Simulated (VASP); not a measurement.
Calculation: PBEsol GGA, VASP's PBE PAW potentials (set 64) (plane waves; VASP).

VASP ran on this input.

File KPOINTS:
```
Automatic mesh
0
Gamma
9 9 3
0 0 0
```

**POSCAR**
```
BN
1
    2.5040000000     0.0000000000     0.0000000000
   -1.2520000000     2.1685280000     0.0000000000
    0.0000000000     0.0000000000     6.6600000000
B N
2 2
Direct
  0.6666670000   0.3333330000   0.7500000000
  0.3333330000   0.6666670000   0.2500000000
  0.3333330000   0.6666670000   0.7500000000
  0.6666670000   0.3333330000   0.2500000000
```

### INCAR
```
! general
SYSTEM = BN
PREC   = Accurate
ENCUT  = 580   ! plane-wave cut-off (eV)
LREAL  = F   ! projection in real space or not
LASPH  = T

! electronic loop
EDIFF  = 1E-6
NELM   = 100   ! most electronic steps
ALGO   = Normal

! smearing
ISMEAR = 0
SIGMA  = 0.05

! functional
GGA    = PS   ! PBEsol

! ions
IBRION = 2   ! conjugate gradients
NSW    = 60
ISIF   = 3   ! ions, shape and volume
EDIFFG = -0.02

! output
LWAVE  = F
LCHARG = F
```

POTCAR, in this order: B N (PBE.64 set). Program: vasp_std.

The run wrote:

File OUTCAR:
```
 ion  position               nearest neighbor table
   1  0.667  0.333  0.750-   3 1.45   3 1.45   3 1.45
   2  0.333  0.667  0.250-   4 1.45   4 1.45   4 1.45
   3  0.333  0.667  0.750-   1 1.45   1 1.45   1 1.45
   4  0.667  0.333  0.250-   2 1.45   2 1.45   2 1.45
  LATTYP: Found a hexagonal cell.
 ALAT       =     2.5040000000
 C/A-ratio  =     2.6597444089
 Subroutine PRICEL returns:
 Original cell was already a primitive cell.
 Subroutine GETGRP returns: Found 24 space group operations
The static configuration has the point symmetry D_3d.
 The point group associated with its full space group is D_6h.
The dynamic configuration has the point symmetry D_3d.
 Subroutine INISYM returns: Found 24 space group operations
 Subroutine IBZKPT returns following result:
 Found     24 irreducible k-points:

 Following reciprocal coordinates:
            Coordinates               Weight
  0.000000  0.000000  0.000000      1.000000
  0.111111  0.000000  0.000000      6.000000
  0.222222  0.000000  0.000000      6.000000
  0.333333  0.000000  0.000000      6.000000
  0.444444  0.000000  0.000000      6.000000
...
```

File OSZICAR:
```
       N       E                     dE             d eps       ncg     rms          rms(c)
DAV:   1     0.739483193244E+02    0.73948E+02   -0.88522E+03   576   0.135E+03
DAV:   2    -0.351987358196E+02   -0.10915E+03   -0.10045E+03   884   0.284E+02
DAV:   3    -0.399593646314E+02   -0.47606E+01   -0.47304E+01   712   0.619E+01
DAV:   4    -0.400047248514E+02   -0.45360E-01   -0.45325E-01   720   0.673E+00
DAV:   5    -0.400054051288E+02   -0.68028E-03   -0.68018E-03   728   0.802E-01    0.110E+01
DAV:   6    -0.369503256446E+02    0.30551E+01   -0.74776E+00   668   0.231E+01    0.503E+00
DAV:   7    -0.366579065460E+02    0.29242E+00   -0.51219E-01   716   0.627E+00    0.306E+00
DAV:   8    -0.365731669428E+02    0.84740E-01   -0.27162E-01   692   0.405E+00    0.419E-01
DAV:   9    -0.365696258522E+02    0.35411E-02   -0.12962E-02   692   0.105E+00    0.170E-01
DAV:  10    -0.365702290221E+02   -0.60317E-03   -0.92563E-04   708   0.265E-01    0.344E-02
DAV:  11    -0.365703083351E+02   -0.79313E-04   -0.13031E-04   728   0.104E-01    0.211E-02
DAV:  12    -0.365703063048E+02    0.20303E-05   -0.30654E-05   696   0.494E-02    0.313E-03
DAV:  13    -0.365703064575E+02   -0.15267E-06   -0.11872E-06   532   0.100E-02
   1 F= -.36570306E+02 E0= -.36570306E+02  d E =-.365703E+02
       N       E                     dE             d eps       ncg     rms          rms(c)
DAV:   1    -0.365713721581E+02   -0.10659E-02   -0.23796E-02   648   0.159E+00    0.212E-01
DAV:   2    -0.365704061436E+02    0.96601E-03   -0.24198E-03   688   0.456E-01    0.597E-02
DAV:   3    -0.365703614557E+02    0.44688E-04   -0.24346E-04   660   0.140E-01    0.202E-02
DAV:   4    -0.365703514997E+02    0.99561E-05   -0.15003E-05   732   0.376E-02    0.103E-02
DAV:   5    -0.365703489610E+02    0.25387E-05   -0.48875E-06   672   0.176E-02    0.454E-03
DAV:   6    -0.365703486284E+02    0.33254E-06   -0.36757E-07   352   0.695E-03
   2 F= -.36570349E+02 E0= -.36570349E+02  d E =-.421710E-04
       N       E                     dE             d eps       ncg     rms          rms(c)
DAV:   1    -0.365707074360E+02   -0.35848E-03   -0.52497E-03   660   0.749E-01    0.994E-02
DAV:   2    -0.365704959871E+02    0.21145E-03   -0.53121E-04   688   0.213E-01    0.283E-02
DAV:   3    -0.365704866681E+02    0.93189E-05   -0.54007E-05   676   0.658E-02    0.946E-03
DAV:   4    -0.365704849098E+02    0.17584E-05   -0.33032E-06   680   0.177E-02    0.483E-03
DAV:   5    -0.365704847323E+02    0.17743E-06   -0.99144E-07   372   0.828E-03
   3 F= -.36570485E+02 E0= -.36570485E+02  d E =-.178275E-03
       N       E                     dE             d eps       ncg     rms          rms(c)
DAV:   1    -0.365717601018E+02   -0.12752E-02   -0.31157E-02   576   0.156E+00    0.147E-01
DAV:   2    -0.365710012833E+02    0.75882E-03   -0.11379E-03   652   0.321E-01    0.625E-02
DAV:   3    -0.365708252588E+02    0.17602E-03   -0.36508E-04   696   0.155E-01    0.227E-02
DAV:   4    -0.365708056277E+02    0.19631E-04   -0.46078E-05   748   0.620E-02    0.799E-03
DAV:   5    -0.365708038664E+02    0.17613E-05   -0.97113E-06   688   0.271E-02    0.461E-03
DAV:   6    -0.365708037166E+02    0.14981E-06   -0.74184E-07   416   0.931E-03
   4 F= -.36570804E+02 E0= -.36570804E+02  d E =-.318984E-03
       N       E                     dE             d eps       ncg     rms          rms(c)
DAV:   1    -0.365801760843E+02   -0.93722E-02   -0.27815E-01   576   0.465E+00    0.437E-01
DAV:   2    -0.365733825983E+02    0.67935E-02   -0.10111E-02   632   0.958E-01    0.186E-01
DAV:   3    -0.365717981967E+02    0.15844E-02   -0.32957E-03   692   0.465E-01    0.680E-02
DAV:   4    -0.365716236802E+02    0.17452E-03   -0.41676E-04   732   0.186E-01    0.241E-02
DAV:   5    -0.365716077452E+02    0.15935E-04   -0.90073E-05   688   0.823E-02    0.139E-02
DAV:   6    -0.365716073085E+02    0.43669E-06   -0.76936E-06   672   0.284E-02
   5 F= -.36571607E+02 E0= -.36571607E+02  d E =-.112258E-02
       N       E                     dE             d eps       ncg     rms          rms(c)
DAV:   1    -0.366064812389E+02   -0.34873E-01   -0.10907E+00   576   0.919E+00    0.864E-01
DAV:   2    -0.365796444221E+02    0.26837E-01   -0.39486E-02   624   0.189E+00    0.368E-01
DAV:   3    -0.365733430632E+02    0.63014E-02   -0.13144E-02   688   0.924E-01    0.135E-01
DAV:   4    -0.365726569827E+02    0.68608E-03   -0.16622E-03   728   0.372E-01    0.480E-02
DAV:   5    -0.365725914215E+02    0.65561E-04   -0.37010E-04   680   0.166E-01    0.276E-02
DAV:   6    -0.365725914672E+02   -0.45722E-07   -0.32067E-05   672   0.578E-02    0.335E-03
DAV:   7    -0.365725920364E+02   -0.56917E-06   -0.11982E-06   556   0.107E-02
   6 F= -.36572592E+02 E0= -.36572592E+02  d E =-.210730E-02
```

### OUTCAR
```
------------------------ aborting loop because EDIFF is reached ----------------------------------------
  FORCE on cell =-STRESS in cart. coord.  units (eV):
  Direction    XX          YY          ZZ          XY          YZ          ZX
  --------------------------------------------------------------------------------------
  Total        0.0532692      0.0532692      0.0473201     -0.0000000      0.0000000      0.0000000
  in kB        2.3022232      2.3022240      2.0451146     -0.0000000      0.0000000      0.0000000
  external PRESSURE =       2.2165206 kB  Pullay stress =       0.0000000 kB
  volume of cell :       37.07
      direct lattice vectors                 reciprocal lattice vectors
     2.504742685 -0.000000000  0.000000000     0.399242607  0.230502785  0.000000000
    -1.252371342  2.169171184  0.000000000     0.000000000  0.461005571  0.000000000
     0.000000000  0.000000000  6.823103948    -0.000000000 -0.000000000  0.146560863
  FREE ENERGIE OF THE ION-ELECTRON SYSTEM (eV)
  ---------------------------------------------------
  free  energy   TOTEN  =       -36.5725920364 eV

  energy  without entropy=      -36.5725920364  energy(sigma->0) =      -36.57259204

 reached required accuracy - stopping structural energy minimisation
```
(Selected blocks of OUTCAR.)

CONTCAR:
```
BN
   1.00000000000000
     2.5047426849528045   -0.0000000000000000    0.0000000000000000
    -1.2523713424764022    2.1691711843712222    0.0000000000000000
     0.0000000000000000    0.0000000000000000    6.8231039484825207
  B               N
     2     2
Direct
     0.6666669999999968    0.3333330000000032    0.7500000000000000
     0.3333330000000032    0.6666669999999968    0.2500000000000000
     0.3333330000000032    0.6666669999999968    0.7500000000000000
     0.6666669999999968    0.3333330000000032    0.2500000000000000
```

Energy and stress use the plane-wave basis of the starting cell. Without a dispersion term in the relaxation, distances and binding between the weakly bound layers, chains or molecules are unreliable, and so is what depends on them.

The compound is BN in the hex structure. This run relaxes it. Symmetry was kept, so distortions that lower it aren't found. It stops with about 2.2 kB of pressure left and the energy still falling, so the soft c axis isn't fully relaxed: the cell would expand further.
